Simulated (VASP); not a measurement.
# Mo2C in VASP: notebook

Runs on Mo2C. Level: PBE+D3(BJ). Tasks: single point.

Everything below comes from runs of VASP 6.6.1. Logs are shortened: lines on timing, memory, paths and dates and some standing lists are left out, and cuts for length are marked.

## (1) The structure

The cell holds a slab with vacuum, 3 atoms: a = 2.884 Å, b = 2.884 Å, c = 30.000 Å, α = 90.00°, β = 90.00°, γ = 120.00°.

The cell was built by a generator and needn't be a form met in nature.

## (2) Single point, PBE+D3(BJ)

Contents of INCAR:

```
SYSTEM = Mo2C
ALGO = Fast
DIPOL = 0.5 0.5 0.500
EDIFF = 1E-6
ENCUT = 520
GGA = PE
IDIPOL = 3
ISIF = 2
ISMEAR = 0
IVDW = 12
LASPH = .TRUE.
LCHARG = .TRUE.
LDIPOL = .TRUE.
LELF = .TRUE.
LREAL = .FALSE.
LVACPOTAV = .TRUE.
LVHAR = .TRUE.
LWAVE = .FALSE.
NBANDS = 23
NELM = 60
PREC = Accurate
SIGMA = 0.1
```

Contents of KPOINTS:

```
k-points
0
G
  18 18 1
  0 0 0
```

Contents of POSCAR:

```
Mo2C
1.0
    2.8837299939      0.0000000000      0.0000000000
   -1.4418649969      2.4973834324      0.0000000000
    0.0000000000      0.0000000000     30.0000000000
Mo C
2 1
Direct
    0.3333333333      0.6666666667      0.5424795545
    0.6666666667      0.3333333333      0.4575204455
    0.0000000000      0.0000000000      0.5000000000
```

Potentials or basis: VASP PAW PBE potentials, release 64 (Mo_sv, C).

The run is started by

```
$ cat potpaw_PBE.64/Mo_sv/POTCAR potpaw_PBE.64/C/POTCAR > POTCAR
$ mpirun -np 1 vasp_std > vasp.out
```

OUTCAR:

```text
SYSTEM = Mo2C
   EDIFF = 1E-6
   ENCUT = 520
   GGA = PE
   ISIF = 2
   ISMEAR = 0
   IVDW = 12
   LASPH = .TRUE.
   LREAL = .FALSE.
   NELM = 60
   PREC = Accurate
 IVDW          = 12

 ion  position               nearest neighbor table
   1  0.333  0.667  0.542-   3 2.10   3 2.10   3 2.10   2 3.04   2 3.04   2 3.04
   2  0.667  0.333  0.458-   3 2.10   3 2.10   3 2.10   1 3.04   1 3.04   1 3.04
   3  0.000  0.000  0.500-   1 2.10   2 2.10   1 2.10   2 2.10   2 2.10   1 2.10

  LATTYP: Found a hexagonal cell.
 ALAT       =     2.8837299939
 C/A-ratio  =    10.4031931087

  Lattice vectors:

 A1 = (   2.8837299939,   0.0000000000,   0.0000000000)
 A2 = (  -1.4418649969,   2.4973834324,   0.0000000000)
 A3 = (   0.0000000000,   0.0000000000,  30.0000000000)

Analysis of symmetry for initial positions (statically):
=====================================================================
 Subroutine PRICEL returns:
 Original cell was already a primitive cell.

 Routine SETGRP: Setting up the symmetry group for a
 hexagonal supercell.

 Subroutine GETGRP returns: Found 12 space group operations
 (whereof 12 operations were pure point group operations)
 out of a pool of 24 trial point group operations.

The static configuration has the point symmetry D_3d.

Analysis of symmetry for dynamics (positions and initial velocities):
=====================================================================
 Subroutine PRICEL returns:
 Original cell was already a primitive cell.

 Routine SETGRP: Setting up the symmetry group for a
 hexagonal supercell.

 Subroutine GETGRP returns: Found 12 space group operations
 (whereof 12 operations were pure point group operations)
 out of a pool of 24 trial point group operations.

The dynamic configuration has the point symmetry D_3d.

 Subroutine INISYM returns: Found 12 space group operations
 (whereof 12 operations are pure point group operations),
 and found     1 'primitive' translations

----------------------------------------------------------------------------------------

                                     Primitive cell

  volume of cell :     216.0534

  direct lattice vectors                    reciprocal lattice vectors
     2.883729994  0.000000000  0.000000000     0.346773104  0.200209545  0.000000000
    -1.441864997  2.497383432  0.000000000     0.000000000  0.400419089  0.000000000
     0.000000000  0.000000000 30.000000000     0.000000000  0.000000000  0.033333333

  length of vectors
     2.883729994  2.883729994 30.000000000     0.400419089  0.400419089  0.033333333
[... 82 lines left out ...]
   NELM   =     60;   NELMIN=  2; NELMDL= -5     # of ELM steps
   EDIFF  = 0.1E-05   stopping-criterion for ELM
   LREAL  =      F    real-space projection
[... 7 lines left out ...]
   TEBEG  =    0.0;   TEEND  =   0.0 temperature during run
   PSTRESS=    0.0 pullay stress
   NELECT =      32.0000    total number of electrons
   NUPDOWN=      -1.0000    fix difference up-down
   EMIN   =  10.00;   EMAX   =-10.00  energy-range for DOS
   EFERMI =   0.00;   METHOD = LEGACY
   ISMEAR =     0;   SIGMA  =   0.10  broadening in eV -4-tet -1-fermi 0-gaus
   EFERMI_NEDOS =   21; number of points for ismear=-14 and -15
   IALGO  =     68    algorithm
   IMIX   =      4    mixing-type and parameters
     AMIX     =   0.40;   BMIX     =  1.00
     AMIX_MAG =   1.60;   BMIX_MAG =  1.00
  volume/ion in A,a.u.               =      72.02       486.00
  Fermi-wavevector in a.u.,A,eV,Ry     =   0.866173  1.636829 10.207840  0.750255
  Thomas-Fermi vector in A             =   1.984523
   LORBIT       =      0    0 simple, 1 ext, 2 COOP (PROOUT), +10 PAW based schemes
   GGA     = PE    functional components
   LHFCALC =     F    Hartree Fock is set to
   AEXX    =    0.0000 exact exchange contribution
   IVDW    =    12    specifies the selected vdW correction
   LEPSILON=     F    determine dielectric tensor
   LRPA    =     F    only Hartree local field effects (RPA)
 non-spin polarized calculation
 RMM-DIIS sequential band-by-band and
 Gauss-broadening in eV      SIGMA  =   0.10
  energy-cutoff  :      520.00
  volume of cell :      216.05
 maximum number of plane-waves:      5931
 NGX is ok and might be reduce to    24
   NGX = 11   NGY = 11   NGZ =111

 number of electron      32.0000002 magnetization

 dipolmoment           0.000000      0.000000      0.000000 electrons x Angstroem

 Free energy of the ion-electron system (eV)
  ---------------------------------------------------
  ext. energy  EPLUGINS =         0.00000000
  ---------------------------------------------------
  free energy    TOTEN  =       -28.58361036 eV

  energy without entropy =      -28.57120540  energy(sigma->0) =      -28.57740788

 E-fermi :  -2.0043     XC(G=0):  -2.9443

 val. band max:       -2.0237900513   @ k =   0.1667   0.1111   0.0000
 cond. band min:      -1.9785465267   @ k =   0.1667   0.1667   0.0000
 fundamental gap:      0.0452435246
 Fermi energy:        -2.0042691836

 k-point     1 :       0.0000    0.0000    0.0000
  band No.  band energies     occupation
      1     -63.2072      2.00000
      2     -63.1520      2.00000
      3     -37.6905      2.00000
      4     -37.2271      2.00000
      5     -36.7909      2.00000
      6     -36.7909      2.00000
[... 613 lines left out ...]
     22       3.6303      0.00000
     23       4.8531      0.00000

 [... further k-points ...]

------------------------ aborting loop because EDIFF is reached ----------------------------------------

 Edisp (eV)   -0.97148

 E8    (eV) :    -0.4558

  FORCE on cell =-STRESS in cart. coord.  units (eV):
  Direction    XX          YY          ZZ          XY          YZ          ZX
  --------------------------------------------------------------------------------------
  -------------------------------------------------------------------------------------
  Total       0.11584     0.11584     0.05854     0.00000     0.00000     0.00000
  in kB       0.85906     0.85906     0.43413     0.00000     0.00000     0.00000
  external pressure =        0.72 kB  Pullay stress =        0.00 kB

 VOLUME and BASIS-vectors are now :
 -----------------------------------------------------------------------------
  energy-cutoff  :      520.00
  volume of cell :      216.05
      direct lattice vectors                 reciprocal lattice vectors
     2.883729994  0.000000000  0.000000000     0.346773104  0.200209545  0.000000000
    -1.441864997  2.497383432  0.000000000     0.000000000  0.400419089  0.000000000
     0.000000000  0.000000000 30.000000000     0.000000000  0.000000000  0.033333333

 POSITION                                       TOTAL-FORCE (eV/Angst)
 -----------------------------------------------------------------------------------
     -0.00000      1.66492     16.27439        -0.000000      0.000000      0.030229
      1.44186      0.83246     13.72561         0.000000      0.000000     -0.030229
      0.00000      0.00000     15.00000        -0.000000      0.000000      0.000000
 -----------------------------------------------------------------------------------
    total drift:                                0.000000     -0.000000      0.000000

  FREE ENERGIE OF THE ION-ELECTRON SYSTEM (eV)
  ---------------------------------------------------
  free  energy   TOTEN  =       -29.5550888504 eV

  energy  without entropy=      -29.5426838872  energy(sigma->0) =      -29.54888637

 vacuum level on the upper side and lower side of the slab         2.979         2.979
```

Run time: 2.6 min. Hardware: 1 thread of Intel Xeon 6975P-C (Granite Rapids), shared host; peak memory 0.45 GiB.

Results:

```
Free energy                     : -29.5551 eV
Largest force                   : 0.030 eV/Å
Band gap on the k mesh          : none (metal or under the smearing width)
Dispersion energy per atom      : -0.324 eV
Work function of the upper face : 4.98 eV
Work function of the lower face : 4.98 eV
```

Forces on the atoms (eV/Å):
```
Mo   0.000  0.000  0.030
Mo   0.000  0.000 -0.030
C    0.000  0.000  0.000
```

Levels at points of the mesh, in eV from the Fermi level:
```csv
k point,band 13,band 14,band 15,band 16,band 17,band 18,band 19,band 20
"(0.00, 0.00, 0.00)",-2.87,-0.98,-0.98,-0.64,-0.55,0.69,0.69,1.24
"(0.50, 0.00, 0.00)",-4.14,-0.38,0.05,1.19,1.35,1.51,2.83,2.91
```

## (3) Single point, PBE+D3(BJ)

This run uses another cell than the first one, of 76.60 Å³/atom, 1.064 times its volume.

Contents of INCAR:

```
SYSTEM = Mo2C
  ALGO = Fast
  DIPOL = 0.5 0.5 0.500
  EDIFF = 1E-6
  ENCUT = 520
  GGA = PE
  IDIPOL = 3
  ISIF = 2
  ISMEAR = 0
  IVDW = 12
  LASPH = .TRUE.
  LCHARG = .FALSE.
  LDIPOL = .TRUE.
  LREAL = .FALSE.
  LWAVE = .FALSE.
  NBANDS = 23
  NELM = 80
  PREC = Accurate
  SIGMA = 0.1
```

KPOINTS is that of step 2.

Contents of POSCAR:

```
Mo2C
1.0
    2.9740639132      0.0000000000      0.0000000000
   -1.4870319566      2.5756149013      0.0000000000
    0.0000000000      0.0000000000     30.0000000000
Mo C
2 1
Direct
    0.3333333333      0.6666666667      0.5390344573
    0.6666666667      0.3333333333      0.4609655427
    0.0000000000      0.0000000000      0.5000000000
```

Potentials or basis: VASP PAW PBE potentials, release 64 (Mo_sv, C).

The run is started by

```
$ cat potpaw_PBE.64/Mo_sv/POTCAR potpaw_PBE.64/C/POTCAR > POTCAR
$ mpirun -np 1 vasp_std > vasp.out
```

Wall time 2.3 min (1 thread of Intel Xeon 6975P-C (Granite Rapids), shared host); peak memory 0.46 GiB.

Results (log left out):

| Quantity | Value |
| --- | --- |
| Free energy | -29.5448 eV |
| Largest force | 0.147 eV/Å |
| Band gap on the k mesh | none (metal or under the smearing width) |
| Dispersion energy per atom | -0.309 eV |

Forces on the atoms (eV/Å):
```
Mo   0.000  0.000  0.147
Mo   0.000  0.000 -0.147
C    0.000  0.000  0.000
```

Levels at points of the mesh, in eV from the Fermi level:
| k point | band 13 | band 14 | band 15 | band 16 | band 17 | band 18 | band 19 | band 20 |
| --- | --- | --- | --- | --- | --- | --- | --- | --- |
| (0.00, 0.00, 0.00) | -2.11 | -1.35 | -1.35 | -0.69 | -0.64 | 0.19 | 0.19 | 1.27 |
| (0.50, 0.00, 0.00) | -4.20 | -0.26 | -0.20 | 1.30 | 1.31 | 1.41 | 2.01 | 2.45 |

## (4) Single point, PBE+D3(BJ) (the lower layer alone in the bilayer's cell)

Contents of INCAR:

```
PREC = Accurate ; ENCUT = 520
EDIFF = 1E-7 ; ISMEAR = 0
SIGMA = 0.1 ; LREAL = F
LASPH = T ; NELM = 100
ALGO = Fast ; ISIF = 2
LWAVE = F ; LCHARG = F
LDIPOL = T ; IDIPOL = 3
DIPOL = 0.5 0.5 0.256 ; GGA = PE
IVDW = 12 ; NBANDS = 23
```

Contents of KPOINTS:

```
Automatic mesh
0
Gamma
  12 12 1
```

Contents of POSCAR:

```
Mo2C
1.0
    2.8837299939      0.0000000000      0.0000000000
   -1.4418649969      2.4973834324      0.0000000000
    0.0000000000      0.0000000000     22.5975465397
Mo C
2 1
Direct
    0.3333333333      0.6666666667      0.3119264854
    0.6666666667      0.3333333333      0.1991366626
    0.0000000000      0.0000000000      0.2555315740
```

The run is started by

```
$ cat potpaw_PBE.64/Mo_sv/POTCAR potpaw_PBE.64/C/POTCAR > POTCAR
$ mpirun -np 1 vasp_std > vasp.out
```

Run time: 45 s. Hardware: 1 thread of Intel Xeon 6975P-C (Granite Rapids), shared host; peak memory 0.32 GiB.

It converged, with:

| Item | Value |
| --- | --- |
| Free energy | -29.5569 eV |
| Largest force | 0.053 eV/Å |
| Band gap on the k mesh | none (metal or under the smearing width) |
| Dispersion energy per atom | -0.324 eV |

Forces in eV/Å, atoms in the order of the input:
```
Mo   0.000  0.000  0.053
Mo   0.000  0.000 -0.053
C    0.000  0.000  0.000
```

Levels at points of the mesh, in eV from the Fermi level:
```csv
k point,band 13,band 14,band 15,band 16,band 17,band 18,band 19,band 20
"(0.00, 0.00, 0.00)",-2.86,-0.97,-0.97,-0.64,-0.55,0.70,0.70,1.25
"(0.50, 0.00, 0.00)",-4.12,-0.37,0.06,1.20,1.36,1.52,2.83,2.93
```

## (5) Overview

```csv
cell,k mesh,further INCAR settings,gap on the mesh (eV),largest force (eV/Å)
"P-3m1, 72.02 Å³/atom",18 × 18 × 1,ALGO = Fast; EDIFF = 1e-06; NBANDS = 23,none,0.03
"P-3m1, 76.6 Å³/atom",18 × 18 × 1,ALGO = Fast; EDIFF = 1e-06; NBANDS = 23,none,0.15
the lower layer alone in the bilayer's cell,12 × 12 × 1,ALGO = Fast; EDIFF = 1e-07; NBANDS = 23,none,0.05
```

Alike in all rows: task single point; level PBE+D3(BJ); potentials or basis VASP PAW PBE potentials, release 64 (Mo_sv, C); no spin polarisation; cutoff (eV) 520; smearing gaussian 0.1 eV.

Total energies depend on the potentials used, so only differences within one code and one set of settings carry meaning.
